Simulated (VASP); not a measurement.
Given trigonal selenium, already compressed to about 20 GPa:

```
Se
1.0
    1.75438    -3.03868     0.00000
    1.75438     3.03868     0.00000
    0.00000     0.00000     5.12327
Se
3
Direct
  0.00000   0.29330   0.66667
  0.70670   0.70670   0.00000
  0.29330   0.00000   0.33333
```

Method: PBEsol GGA, VASP's PBE PAW potentials (set 64) (plane waves; VASP). Numerical set-up: 500 eV cut-off, 7×7×5 Γ-centred mesh, Gaussian smearing of 0.050 eV, potentials Se.

Energy and stress use the plane-wave basis of the starting cell. The relaxation has no dispersion term.

**Question.** The ions, cell shape and volume at an external pressure of 30.0 GPa are relaxed. Predict the relaxed structure.

**Answer.** 
```
Se
1.0
    1.60399    -2.77819     0.00000
    1.60399     2.77819     0.00000
    0.00000     0.00000     5.50620
Se
3
Direct
  0.00000   0.32929   0.66667
  0.67071   0.67071   0.00000
  0.32929   0.00000   0.33333
```
Space group P3_121 (152), kept from the starting cell; the atoms are very close to the more symmetric rhombohedral positions.

**Question.** How do energy and volume change from the first to the last step?

**Answer.** The energy (σ→0) changes by +280.9 meV/atom and the volume by -10.2 %, in 18 ionic steps.

The compound is Se in the trig structure. This run relaxes it under an external pressure of 30 GPa, starting from a cell at about 20 GPa, so the volume change isn't the whole compression from ambient pressure. Real selenium has left the trigonal phase at such pressures, so the result is a hypothetical continuation of that phase. Its chains have all but merged: the position parameter, 0.329, is close to 1/3, where the structure becomes rhombohedral with six equal neighbours per atom. Symmetry was kept, so distortions that lower it aren't found. The k-mesh is coarse (spacing up to 0.32 per Å, 2π included), so the numbers may not be converged in it.
